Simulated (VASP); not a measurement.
Consider the following.

```
CELL_PARAMETERS angstrom
      1.49891    -2.59619     0.00000
      1.49891     2.59619     0.00000
      0.00000     0.00000     3.27111
ATOMIC_POSITIONS crystal
  Al 0.00000 0.00000 0.00000
  B  0.33333 0.66667 0.50000
  B  0.66667 0.33333 0.50000
```

Calculation: PBEsol GGA, VASP's PBE PAW potentials (set 64) (plane waves; VASP). Settings: 600 eV cut-off, 18×18×14 Γ-centred mesh, first-order Methfessel-Paxton smearing of 0.10 eV, potentials Al B.

Each row applies one change to this cell, which was relaxed at other settings and keeps the small stress of the first row; at a fixed cut-off the stress holds a Pulay part, so it need not integrate to ΔE exactly. Stress is in GPa, positive when the cell is compressed.

| change | ΔE (meV/atom) | σxx | σyy | σzz | largest shear component, with its sign (GPa) | largest force (eV/Å) |
|---|---|---|---|---|---|---|
| none | 0.0 | 0.12 | 0.12 | -0.68 | 0.00 | 0.000 |
| isotropic strain of +0.5 % | 1.2 | -3.16 | -3.16 | -2.59 | 0.00 | 0.000 |
| isotropic strain of -0.5 % | 1.1 | 3.67 | 3.67 | 1.33 | 0.00 | 0.000 |
| isotropic strain of +1.0 % | 4.6 | -6.22 | -6.22 | -4.41 | 0.00 | 0.000 |
| isotropic strain of -1.0 % | 4.7 | 7.44 | 7.44 | 3.50 | 0.00 | 0.000 |
| isotropic strain of +1.5 % | 10.2 | -9.10 | -9.10 | -6.12 | 0.00 | 0.000 |
| isotropic strain of -1.5 % | 10.8 | 11.38 | 11.38 | 5.88 | 0.00 | 0.000 |
| isotropic strain of +2.0 % | 17.7 | -11.84 | -11.84 | -7.73 | 0.00 | 0.000 |
| isotropic strain of -2.0 % | 19.6 | 15.50 | 15.50 | 8.45 | 0.00 | 0.000 |
| isotropic strain of +2.5 % | 27.3 | -14.42 | -14.42 | -9.25 | 0.00 | 0.000 |
| isotropic strain of -2.5 % | 31.0 | 19.91 | 19.91 | 11.15 | 0.00 | 0.000 |
| isotropic strain of +3.0 % | 38.8 | -16.83 | -16.83 | -10.69 | 0.00 | 0.000 |
| isotropic strain of -3.0 % | 45.4 | 24.62 | 24.62 | 13.99 | 0.00 | 0.000 |

Failed runs are left out, and for metals the shear rows, which the mesh's noise covers.

The compound is AlB2 in the AlB2 type structure. The electron count is odd and the run is not spin-polarised, which forces a metal.
